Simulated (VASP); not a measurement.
```
VN
1.0
    0.00000     2.00943     2.00943
    2.00943     0.00000     2.00943
    2.00943     2.00943     0.00000
V N
1 1
Direct
  0.00000   0.00000   0.00000
  0.50000   0.50000   0.50000
```

Method: MS2 meta-GGA, VASP's PBE PAW potentials (set 64) (plane waves; VASP 6.6.1). Numerical set-up: 520 eV cut-off, 15×15×15 Γ-centred mesh, first-order Methfessel-Paxton smearing of 0.10 eV, potentials V_sv N.

### Question
Give the stress tensor in GPa (positive for a compressed cell).

### Answer

```
23.46   0.00   0.00
 0.00  23.46   0.00
 0.00   0.00  23.46
```
The pressure is its mean diagonal, 23.46 GPa.

The compound is VN in the rock salt structure, which distorts at low temperature. This cell is one point of a volume scan, at 0.94 of the reference volume. The run is not spin-polarised, so no magnetic state was tried. VASP warned that the highest band is occupied, so more bands are needed.
